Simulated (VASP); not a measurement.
Method: LDA (Ceperley-Alder, Perdew-Zunger), VASP's LDA PAW potentials (set 64) (plane waves; VASP).

VASP input:

### KPOINTS
```
Automatic mesh
0
Gamma
8 8 5
0 0 0
```

File POSCAR:
```
SnS2
1
    1.8513469762    -3.2066273023     0.0000000000
    1.8513469762     3.2066273023     0.0000000000
    0.0000000000     0.0000000000     5.8059064482
Sn S
1 2
Direct
  0.0000000000   0.0000000000   0.0000000000
  0.3333330000   0.6666670000   0.2576182237
  0.6666670000   0.3333330000   0.7423817763
```

### INCAR
```
NSW = 30   # most ionic steps
ALGO = Normal   # blocked Davidson
LCHARG = F
LREAL = F
ISMEAR = 0   # Gaussian
PREC = Accurate
NELM = 100
EDIFF = 1E-7
EDIFFG = -0.01
SIGMA = 0.05   # width (eV)
IBRION = 2   # conjugate gradients
LWAVE = F
LASPH = T
ISIF = 4
ENCUT = 520
LMAXMIX = 4
SYSTEM = SnS2
```

POTCAR, in this order: Sn_d S (LDA.64 set). Program: vasp_std.

Problem. What does the run give for the energy per atom (σ→0)?

Solution. 
```json
{
  "energy per atom (σ→0)": "-5.019 eV/atom"
}
```

### OSZICAR
```
...
   6 F= -.15057561E+02 E0= -.15057561E+02  d E =-.134231E-01
       N       E                     dE             d eps       ncg     rms          rms(c)
DAV:   1    -0.150575654051E+02   -0.46801E-05   -0.10450E-02  1366   0.471E-01    0.388E-02
DAV:   2    -0.150576108938E+02   -0.45489E-04   -0.53969E-04  1792   0.137E-01    0.147E-02
DAV:   3    -0.150576090617E+02    0.18321E-05   -0.77641E-06  1669   0.214E-02    0.112E-02
DAV:   4    -0.150576084579E+02    0.60382E-06   -0.32048E-06  1780   0.975E-03    0.463E-03
DAV:   5    -0.150576084474E+02    0.10492E-07   -0.40997E-07  1546   0.414E-03
   7 F= -.15057608E+02 E0= -.15057608E+02  d E =-.477069E-04
```

The compound is SnS2 in the 1T layered structure. This cell is one point of a volume scan, at 1.06 of the reference volume. Symmetry was kept, so distortions that lower it aren't found.
